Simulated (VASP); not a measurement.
Here is the system:

```yaml
crystal:
  lattice:
    - [0.00000, 3.20223, 3.20223]
    - [3.20223, 0.00000, 3.20223]
    - [3.20223, 3.20223, 0.00000]
  atoms:
    - { symbol: Sn, position: [0.00000, 0.00000, 0.00000] }
    - { symbol: Te, position: [0.48439, 0.48439, 0.51561] }
```

Calculation: PBE GGA, VASP's PBE PAW potentials (set 64) (plane waves; VASP). Run with 480 eV cut-off, 8×8×8 Γ-centred mesh, Gaussian smearing of 0.050 eV, potentials Sn_d Te.

Unless said otherwise, spin-orbit coupling is left out, though it shifts the bands of the heavy elements here.

Q: Estimate the energy per atom (σ→0), band gap (on the k-mesh) with the smallest direct gap where there is one.

A: 
```json
{
 "band gap (on the k-mesh)": "0.25 eV",
 "smallest direct gap (on the k-mesh)": "0.25 eV",
 "energy per atom (σ→0)": "-3.783 eV/atom"
}
```

The absolute energy has meaning only against runs of the same code, potentials and settings.

The compound is SnTe in the rock salt structure, which distorts at low temperature. This cell was strained or had an atom moved on purpose.
